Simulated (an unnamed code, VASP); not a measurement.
# TeWSe: VASP beside the unnamed code

Aim: how closely do two programs agree when they are given the same cell, functional and k mesh? The cell is taken from a series of runs on this material, whose earlier steps may have relaxed, scaled, displaced or heated it; both programs get it as it stands.

Method: plane waves, with VASP 6.6.1 beside it; zone-centre phonons at PBEsol, in the unnamed code.

## (1) Starting point

The cell holds 3 atoms: 1 W, 1 Se and 1 Te. Cell: a = 3.280 Å, b = 3.280 Å, c = 30.400 Å, α = 90.0°, β = 90.0°, γ = 120.0°. Vacuum lies along c.

As a file:

```cif
data_structure
_symmetry_space_group_name_H-M 'P 1'
_symmetry_Int_Tables_number 1
_cell_length_a 3.2799
_cell_length_b 3.2799
_cell_length_c 30.4000
_cell_angle_alpha 90.000
_cell_angle_beta 90.000
_cell_angle_gamma 120.000
_cell_volume 283.22
loop_
_atom_site_label
_atom_site_type_symbol
_atom_site_fract_x
_atom_site_fract_y
_atom_site_fract_z
_atom_site_occupancy
W1 W 0.33333 0.66667 0.33065 1
Se2 Se 0.66667 0.33333 0.38519 1
Te3 Te 0.66667 0.33333 0.26771 1
```

## (2) VASP: zone-centre phonons, PBEsol

Second derivatives magnify differences that forces hide, and they need a tight electronic threshold.

Lines of VASP's logs that name or quote its potential files are left out.

File INCAR:

```
SYSTEM = TeWSe
PREC = Accurate
ENCUT = 600
EDIFF = 1E-08
NELM = 120
ISMEAR = 0
SIGMA = 0.01
LREAL = .FALSE.
ALGO = Normal
GGA = PS
NBANDS = 15
LASPH = .TRUE.
LORBIT = 11
LWAVE = .FALSE.
LCHARG = .FALSE.
ISIF = 2
IBRION = 8
GGA_COMPAT = .FALSE.
EFERMI = MIDGAP
NELMDL = -8
KPAR = 2
```

File POSCAR:

```
TeWSe
1.0
    3.2798901370      0.0000000000      0.0000000000
   -1.6399450685      2.8404681803      0.0000000000
    0.0000000000      0.0000000000     30.4000000000
W Se Te
1 1 1
Direct
    0.3333333333      0.6666666667      0.3306500606
    0.6666666666      0.3333333334      0.3851883982
    0.6666666666      0.3333333334      0.2677141727
```

File KPOINTS:

```
Automatic mesh
0
Gamma
9 9 1
0 0 0
```

Potentials, in the order of the species: W, Se and Te (PBE family, release 64).

Run with:

```
> mpirun -np 2 vasp_std
```

Numbers of over 12 decimals in the logs are rounded to 6 here.

The program printed:

```text
[banner, memory and clock lines left out]
running    2 mpi-ranks, on    1 nodes
 distrk:  each k-point on    1 cores,    2 groups
 distr:  one band on    1 cores,    1 groups

 POSCAR found type information on POSCAR W SeTe
 POSCAR found :  3 types and       3 ions
|                                                                             |
|               ----> ADVICE to this user running VASP <----                  |
|                                                                             |
|     You enforced a specific xc type in the INCAR file but a different       |
|     [... a line on the potential file left out ...]
|     I HOPE YOU KNOW WHAT YOU ARE DOING!                                     |
|                                                                             |

 LDA part: xc-table for (Slater+PW92), standard interpolation
 POSCAR, INCAR and KPOINTS ok, starting setup
 FFT: planning ... GRIDC
 FFT: planning ... GRID_SOFT
 FFT: planning ... GRID
 WAVECAR not read
 entering main loop
       N       E                     dE             d eps       ncg     rms          rms(c)
DAV:   1     0.136883421627E+03    0.13688E+03   -0.58477E+03   360   0.934E+02
DAV:   2    -0.703321035537E+01   -0.14392E+03   -0.13304E+03   616   0.155E+02
DAV:   3    -0.225516226239E+02   -0.15518E+02   -0.15370E+02   514   0.640E+01
DAV:   4    -0.229193317677E+02   -0.36771E+00   -0.36617E+00   487   0.127E+01
DAV:   5    -0.229284561280E+02   -0.91244E-02   -0.91231E-02   550   0.183E+00
DAV:   6    -0.229285744751E+02   -0.11835E-03   -0.11835E-03   497   0.183E-01
DAV:   7    -0.229285765303E+02   -0.20551E-05   -0.20553E-05   550   0.229E-02
DAV:   8    -0.229285765559E+02   -0.25633E-07   -0.25503E-07   483   0.219E-03    0.230E+01
DAV:   9    -0.222482143444E+02    0.68036E+00   -0.14568E+00   543   0.833E+00    0.103E+01
DAV:  10    -0.221062074935E+02    0.14201E+00   -0.10018E+00   444   0.669E+00    0.406E+00
DAV:  11    -0.220384798198E+02    0.67728E-01   -0.19714E-01   438   0.354E+00    0.812E-01
DAV:  12    -0.220377292903E+02    0.75053E-03   -0.29391E-02   458   0.106E+00    0.499E-01
DAV:  13    -0.220361286936E+02    0.16006E-02   -0.42279E-03   472   0.443E-01    0.179E-01
DAV:  14    -0.220358919302E+02    0.23676E-03   -0.11537E-03   458   0.220E-01    0.820E-02
[...]
DAV:  25    -0.220366400125E+02   -0.36041E-05   -0.74675E-08   422   0.822E-04    0.569E-04
DAV:  26    -0.220366417696E+02   -0.17571E-05   -0.35299E-08   432   0.918E-04    0.207E-04
DAV:  27    -0.220366427719E+02   -0.10023E-05   -0.18235E-08   410   0.466E-04    0.759E-04
DAV:  28    -0.220366428497E+02   -0.77809E-07   -0.28602E-10   418   0.201E-04    0.357E-04
DAV:  29    -0.220366430016E+02   -0.15186E-06   -0.89255E-10   335   0.174E-04    0.107E-04
DAV:  30    -0.220366430326E+02   -0.31022E-07    0.44951E-10   397   0.771E-05    0.308E-05
DAV:  31    -0.220366430599E+02   -0.27305E-07    0.39796E-10   285   0.784E-05    0.261E-05
DAV:  32    -0.220366430665E+02   -0.65872E-08    0.62327E-10   362   0.448E-05
   1 F= -.22036643E+02 E0= -.22036643E+02  d E =0.000000E+00
 Linear response reoptimize wavefunctions to high precision
DAV:   1    -0.220366430684E+02   -0.19095E-08    0.68248E-10   313   0.204E-05
DAV:   2    -0.220366430685E+02   -0.72760E-10    0.70329E-10   369   0.778E-06
 Linear response DOF=           6
 Linear response progress:
  Degree of freedom:   1/  6
       N       E                     dE             d eps       ncg     rms          rms(c)
RMM:   1    -0.117115510882E+00   -0.11712E+00   -0.10153E-01  2141   0.176E+00
RMM:   2    -0.113371854042E+00    0.37437E-02   -0.29416E-03  1875   0.317E-01    0.141E-01
RMM:   3    -0.112890287876E+00    0.48157E-03   -0.26338E-04  1946   0.852E-02    0.833E-02
RMM:   4    -0.112714251254E+00    0.17604E-03   -0.31735E-04  1901   0.103E-01    0.119E-02
RMM:   5    -0.112747352960E+00   -0.33102E-04   -0.39657E-06  2188   0.128E-02    0.404E-03
RMM:   6    -0.112758864402E+00   -0.11511E-04   -0.27386E-07  2190   0.358E-03    0.759E-04
RMM:   7    -0.112755652298E+00    0.32121E-05    0.13116E-07  2186   0.949E-04    0.350E-04
RMM:   8    -0.112754386752E+00    0.12655E-05    0.35349E-07  2274   0.364E-04    0.117E-04
RMM:   9    -0.112754272309E+00    0.11444E-06    0.15477E-07  2262   0.991E-05    0.510E-05
RMM:  10    -0.112754291268E+00   -0.18959E-07    0.55114E-08  2270   0.480E-05    0.106E-05
RMM:  11    -0.112754323400E+00   -0.32132E-07    0.25958E-08  2365   0.153E-05    0.430E-06
RMM:  12    -0.112754339732E+00   -0.16333E-07    0.10390E-08  2213   0.786E-06    0.121E-06
RMM:  13    -0.112754342223E+00   -0.24910E-08    0.76289E-09  2101   0.348E-06    0.411E-07
 first order change of Fermi-energy  -0.46284E-04
 force on displaced ion       1 direction 1 : -17.220  -0.002   0.000
 Linear response progress:
  Degree of freedom:   2/  6
       N       E                     dE             d eps       ncg     rms          rms(c)
RMM:   1    -0.160324988111E+00   -0.16032E+00   -0.11873E-01   687   0.189E+00
RMM:   2    -0.151904753144E+00    0.84202E-02   -0.50839E-03   558   0.417E-01    0.169E-01
RMM:   3    -0.151451091370E+00    0.45366E-03   -0.34625E-04   615   0.993E-02    0.101E-01
RMM:   4    -0.151432429196E+00    0.18662E-04   -0.24155E-04   585   0.864E-02    0.338E-02
[...]
Degree of freedom:   3/  6
       N       E                     dE             d eps       ncg     rms          rms(c)
RMM:   1    -0.709295767573E-01   -0.70930E-01    0.51435E-02  2938   0.149E+00
RMM:   2    -0.700818399970E-01    0.84774E-03   -0.21182E-03  1980   0.301E-01    0.983E-02
RMM:   3    -0.701742621519E-01   -0.92422E-04   -0.84552E-05  2070   0.477E-02    0.590E-02
RMM:   4    -0.703231933666E-01   -0.14893E-03   -0.33225E-05  2068   0.317E-02    0.660E-03
RMM:   5    -0.702885649544E-01    0.34628E-04   -0.12210E-06  2135   0.639E-03    0.207E-03
RMM:   6    -0.702780415591E-01    0.10523E-04   -0.59374E-08  2241   0.191E-03    0.594E-04
RMM:   7    -0.702814154272E-01   -0.33739E-05    0.46295E-08  2131   0.738E-04    0.155E-04
RMM:   8    -0.702809742220E-01    0.44121E-06    0.14388E-07  2282   0.171E-04    0.499E-05
RMM:   9    -0.702807271882E-01    0.24703E-06    0.54682E-08  2282   0.456E-05    0.217E-05
RMM:  10    -0.702804993209E-01    0.22787E-06    0.29202E-08  2092   0.335E-05    0.411E-06
RMM:  11    -0.702805180294E-01   -0.18709E-07    0.28145E-09  2363   0.893E-06    0.291E-06
RMM:  12    -0.702805252375E-01   -0.72080E-08    0.27437E-09  2074   0.506E-06    0.800E-07
 first order change of Fermi-energy   0.14834E-03
 force on displaced ion       2 direction 1 :  -9.136  -0.000   0.000
 Linear response progress:
  Degree of freedom:   4/  6
       N       E                     dE             d eps       ncg     rms          rms(c)
RMM:   1    -0.131297157101E+00   -0.13130E+00    0.87355E-02   822   0.159E+00
RMM:   2    -0.129636063528E+00    0.16611E-02   -0.29521E-03   576   0.352E-01    0.275E-01
RMM:   3    -0.129481447035E+00    0.15462E-03   -0.46617E-04   608   0.120E-01    0.223E-01
RMM:   4    -0.129560827534E+00   -0.79380E-04   -0.38124E-04   598   0.828E-02    0.616E-02
RMM:   5    -0.129503798335E+00    0.57029E-04   -0.15129E-04   583   0.622E-02    0.116E-02
RMM:   6    -0.129502534436E+00    0.12639E-05   -0.66365E-06   610   0.151E-02    0.251E-03
RMM:   7    -0.129504280492E+00   -0.17461E-05   -0.34268E-07   622   0.277E-03    0.111E-03
RMM:   8    -0.129507568600E+00   -0.32881E-05   -0.40083E-08   632   0.758E-04    0.706E-04
RMM:   9    -0.129512131594E+00   -0.45630E-05   -0.50949E-08   600   0.854E-04    0.285E-04
RMM:  10    -0.129515332216E+00   -0.32006E-05   -0.26326E-08   633   0.539E-04    0.257E-04
RMM:  11    -0.129519616798E+00   -0.42846E-05   -0.85414E-08   657   0.702E-04    0.171E-04
RMM:  12    -0.129520438575E+00   -0.82178E-06   -0.66365E-08   654   0.231E-04    0.599E-05
RMM:  13    -0.129521054354E+00   -0.61578E-06    0.91401E-08   667   0.232E-04    0.366E-05
RMM:  14    -0.129521031832E+00    0.22522E-07    0.48169E-08   694   0.193E-04    0.237E-05
RMM:  15    -0.129521108514E+00   -0.76682E-07    0.85461E-08   696   0.101E-04    0.831E-06
RMM:  16    -0.129521142092E+00   -0.33579E-07   -0.65375E-09   682   0.549E-05    0.743E-06
RMM:  17    -0.129521163804E+00   -0.21712E-07   -0.16728E-08   664   0.272E-05    0.280E-06
RMM:  18    -0.129521168531E+00   -0.47270E-08    0.14821E-08   624   0.158E-05    0.204E-06
 first order change of Fermi-energy   0.35208E+00
 force on displaced ion       2 direction 3 :  -0.000   0.000 -16.156
 Linear response progress:
  Degree of freedom:   5/  6
       N       E                     dE             d eps       ncg     rms          rms(c)
RMM:   1    -0.342866496161E-01   -0.34287E-01    0.59218E-03  2870   0.957E-01
RMM:   2    -0.337760473036E-01    0.51060E-03   -0.11508E-03  2033   0.233E-01    0.671E-02
RMM:   3    -0.337842242465E-01   -0.81769E-05   -0.56293E-05  2019   0.446E-02    0.398E-02
RMM:   4    -0.337956109738E-01   -0.11387E-04   -0.13181E-05  2090   0.198E-02    0.108E-02
RMM:   5    -0.337965694579E-01   -0.95848E-06   -0.15796E-06  2210   0.546E-03    0.261E-03
RMM:   6    -0.337858415849E-01    0.10728E-04   -0.74336E-08  2124   0.251E-03    0.455E-04
RMM:   7    -0.337860808748E-01   -0.23929E-06    0.61716E-08  2245   0.386E-04    0.378E-04
RMM:   8    -0.337859904631E-01    0.90412E-07    0.43758E-08  2269   0.131E-04    0.711E-05
RMM:   9    -0.337859013257E-01    0.89137E-07    0.40638E-08  2291   0.368E-05    0.303E-05
RMM:  10    -0.337858673966E-01    0.33929E-07    0.85509E-09  2278   0.135E-05    0.162E-05
RMM:  11    -0.337858468705E-01    0.20526E-07   -0.29603E-09  2232   0.674E-06    0.337E-06
RMM:  12    -0.337858452055E-01    0.16650E-08   -0.41887E-09  2014   0.279E-06    0.156E-06
 first order change of Fermi-energy  -0.80691E-06
 force on displaced ion       3 direction 1 :  -7.283  -0.000  -0.001
 Linear response progress:
  Degree of freedom:   6/  6
       N       E                     dE             d eps       ncg     rms          rms(c)
RMM:   1    -0.949978645614E-01   -0.94998E-01    0.55976E-02   844   0.114E+00
RMM:   2    -0.943357510274E-01    0.66211E-03   -0.23532E-03   579   0.301E-01    0.235E-01
RMM:   3    -0.941648959166E-01    0.17086E-03   -0.56324E-04   600   0.130E-01    0.200E-01
RMM:   4    -0.941671259180E-01   -0.22300E-05   -0.25187E-04   608   0.719E-02    0.802E-02
RMM:   5    -0.941606664633E-01    0.64595E-05   -0.87682E-05   591   0.505E-02    0.135E-02
RMM:   6    -0.941568078661E-01    0.38586E-05   -0.48621E-06   627   0.110E-02    0.730E-03
RMM:   7    -0.941551553062E-01    0.16526E-05   -0.14954E-06   606   0.592E-03    0.283E-03
RMM:   8    -0.941577057707E-01   -0.25505E-05   -0.21654E-07   631   0.122E-03    0.203E-03
RMM:   9    -0.941618405536E-01   -0.41348E-05   -0.12822E-07   614   0.122E-03    0.711E-04
RMM:  10    -0.941656157928E-01   -0.37752E-05   -0.17806E-08   639   0.660E-04    0.237E-04
RMM:  11    -0.941685822912E-01   -0.29665E-05    0.11152E-08   670   0.600E-04    0.115E-04
RMM:  12    -0.941709389964E-01   -0.23567E-05    0.18203E-07   675   0.501E-04    0.129E-04
RMM:  13    -0.941714750354E-01   -0.53604E-06    0.14549E-07   701   0.377E-04    0.818E-05
RMM:  14    -0.941715537083E-01   -0.78673E-07   -0.26396E-08   681   0.119E-04    0.347E-05
RMM:  15    -0.941715566293E-01   -0.29210E-08   -0.31963E-07   694   0.126E-04    0.150E-05
RMM:  16    -0.941715520120E-01    0.46172E-08   -0.11313E-07   691   0.583E-05    0.769E-06
RMM:  17    -0.941715873076E-01   -0.35296E-07   -0.68340E-08   683   0.378E-05    0.103E-05
RMM:  18    -0.941715813633E-01    0.59442E-08   -0.73620E-08   638   0.144E-05    0.270E-06
 first order change of Fermi-energy   0.58603E+00
 force on displaced ion       3 direction 3 :   0.000  -0.000 -14.166
 Linear response finished
```

Hardware: 2 MPI ranks of Intel Xeon 6975P-C (Granite Rapids), shared host.

OUTCAR, selected parts (step 2):

```text
ion  position               nearest neighbor table
   1  0.333  0.667  0.331-   2 2.52   2 2.52   2 2.52   3 2.69   3 2.69   3 2.69
   2  0.667  0.333  0.385-   1 2.52   1 2.52   1 2.52
   3  0.667  0.333  0.268-   1 2.69   1 2.69   1 2.69

  LATTYP: Found a hexagonal cell.
 ALAT       =     3.2798901370
 C/A-ratio  =     9.2686031331

 Subroutine GETGRP returns: Found  6 space group operations
 (whereof  6 operations were pure point group operations)

The static configuration has the point symmetry C_3v.

 Found     12 irreducible k-points:

   k-points           NKPTS =     12   k-points in BZ     NKDIM =     12   number of bands    NBANDS=     15

   dimension x,y,z NGX =    28 NGY =   28 NGZ =  250
   dimension x,y,z NGXF=    56 NGYF=   56 NGZF=  500

   ENCUT  =  600.0 eV  44.10 Ry    6.64 a.u.   6.55  6.55 60.72*2*pi/ulx,y,z

   NELECT =      18.0000    total number of electrons

 k-points in reciprocal lattice and weights: Automatic mesh
   0.00000000  0.00000000  0.00000000       0.012
   0.11111111 -0.00000000  0.00000000       0.074
   0.22222222 -0.00000000  0.00000000       0.074
   0.33333333 -0.00000000  0.00000000       0.074
   0.44444444 -0.00000000  0.00000000       0.074
   0.11111111  0.11111111  0.00000000       0.074
   0.22222222  0.11111111  0.00000000       0.148
   0.33333333  0.11111111  0.00000000       0.148
   0.44444444  0.11111111  0.00000000       0.074
   0.22222222  0.22222222  0.00000000       0.074
   0.33333333  0.22222222  0.00000000       0.148
   0.33333333  0.33333333  0.00000000       0.025

 average (electrostatic) potential at core
       1 -47.3453       2 -60.2187       3 -96.2820

  Total        2.5302334      2.5302334     -0.0983579      0.0000000      0.0000000      0.0000000
  in kB       14.3135829     14.3135829     -0.5564127      0.0000000      0.0000000      0.0000000
  external PRESSURE =       9.3569177 kB  Pullay stress =       0.0000000 kB

  energy-cutoff  :      600.00
  volume of cell :      283.22
      direct lattice vectors                 reciprocal lattice vectors
     3.279890137  0.000000000  0.000000000     0.304888261  0.176027320  0.000000000
    -1.639945069  2.840468180  0.000000000     0.000000000  0.352054639  0.000000000
     0.000000000  0.000000000 30.400000000     0.000000000  0.000000000  0.032894737

 POSITION                                       TOTAL-FORCE (eV/Angst)
 -----------------------------------------------------------------------------------
     -0.00000      1.89365     10.05176         0.000000     -0.000000     -0.013662
      1.63995      0.94682     11.70973        -0.000000      0.000000     -0.018601
      1.63995      0.94682      8.13851         0.000000     -0.000000      0.032263
 -----------------------------------------------------------------------------------
    total drift:                                0.000000     -0.000000      0.000009

 Eigenvectors and eigenvalues of the dynamical matrix
 ----------------------------------------------------

   1 f  =    8.724311 THz    54.816463 2PiTHz  291.011692 cm-1    36.080835 meV
             X         Y         Z           dx          dy          dz
     -0.000000  1.893645 10.051762     0.000000   -0.000000   -0.656535
      1.639945  0.946823 11.709727     0.000000    0.000000    0.721309
      1.639945  0.946823  8.138511     0.000000    0.000000    0.220625

   2 f  =    6.895409 THz    43.325133 2PiTHz  230.006089 cm-1    28.517108 meV
             X         Y         Z           dx          dy          dz
     -0.000000  1.893645 10.051762     0.000013    0.673459    0.000000
      1.639945  0.946823 11.709727    -0.000014   -0.689724    0.000000
      1.639945  0.946823  8.138511    -0.000005   -0.265958   -0.000000

   3 f  =    6.895409 THz    43.325133 2PiTHz  230.006089 cm-1    28.517108 meV
             X         Y         Z           dx          dy          dz
     -0.000000  1.893645 10.051762    -0.673459    0.000013   -0.000000
      1.639945  0.946823 11.709727     0.689724   -0.000014    0.000000
      1.639945  0.946823  8.138511     0.265958   -0.000005    0.000000

   4 f  =    6.124675 THz    38.482465 2PiTHz  204.297153 cm-1    25.329607 meV
             X         Y         Z           dx          dy          dz
     -0.000000  1.893645 10.051762     0.000000   -0.000000    0.313105
      1.639945  0.946823 11.709727     0.000000    0.000000    0.526709
      1.639945  0.946823  8.138511     0.000000    0.000000   -0.790280

   5 f  =    4.191935 THz    26.338704 2PiTHz  139.827901 cm-1    17.336442 meV
             X         Y         Z           dx          dy          dz
     -0.000000  1.893645 10.051762    -0.000000   -0.274737   -0.000000
      1.639945  0.946823 11.709727    -0.000001   -0.567543   -0.000000
      1.639945  0.946823  8.138511     0.000001    0.776154    0.000000

   6 f  =    4.191935 THz    26.338704 2PiTHz  139.827901 cm-1    17.336442 meV
             X         Y         Z           dx          dy          dz
     -0.000000  1.893645 10.051762    -0.274737    0.000000    0.000000
      1.639945  0.946823 11.709727    -0.567543    0.000001    0.000000
      1.639945  0.946823  8.138511     0.776154   -0.000001    0.000000

   7 f/i=    0.000425 THz     0.002673 2PiTHz    0.014192 cm-1     0.001760 meV
             X         Y         Z           dx          dy          dz
     -0.000000  1.893645 10.051762    -0.000000    0.000000   -0.686241
      1.639945  0.946823 11.709727    -0.000000    0.000000   -0.449768
      1.639945  0.946823  8.138511    -0.000000    0.000000   -0.571649

   8 f/i=    0.000592 THz     0.003722 2PiTHz    0.019759 cm-1     0.002450 meV
             X         Y         Z           dx          dy          dz
     -0.000000  1.893645 10.051762     0.218441   -0.650582   -0.000000
      1.639945  0.946823 11.709727     0.143120   -0.426253   -0.000000
      1.639945  0.946823  8.138511     0.181975   -0.541975   -0.000000

   9 f/i=    0.000592 THz     0.003722 2PiTHz    0.019759 cm-1     0.002450 meV
             X         Y         Z           dx          dy          dz
     -0.000000  1.893645 10.051762     0.650582    0.218441   -0.000000
      1.639945  0.946823 11.709727     0.426253    0.143120   -0.000000
      1.639945  0.946823  8.138511     0.541975    0.181975   -0.000000

 ELASTIC MODULI CONTR FROM IONIC RELAXATION (kBar)
 Direction    XX          YY          ZZ          XY          YZ          ZX
 --------------------------------------------------------------------------------
 XX        -110.5045    -75.4393   -235.5612      0.0000      7.4065     -0.0000
 YY         -75.4393   -110.5045   -235.5612      0.0000     -7.4065      0.0000
 ZZ        -235.5612   -235.5612   -596.8520      0.0000      0.0000      0.0000
 XY           0.0000      0.0000      0.0000    -17.5326     -0.0000      8.0168
 YZ           7.4065     -7.4065      0.0000     -0.0000   -274.6809     -0.0000
 ZX          -0.0000      0.0000      0.0000      8.0168     -0.0000   -239.9406
 --------------------------------------------------------------------------------
```

(Continued in part 2 of 2.)

[Lines on the potential files, build, host, timing and source positions are cut from VASP's logs without a mark.]

[Logs are printed without paths, hosts, clocks, repeated set-up lines and the standing remarks that a program may print on its own settings, such as how far it seeks lower states.]

[Hosts, paths, dates, database ids (printed as entryN), source tags and the programs' standing remarks are cut or masked in the printed files.]
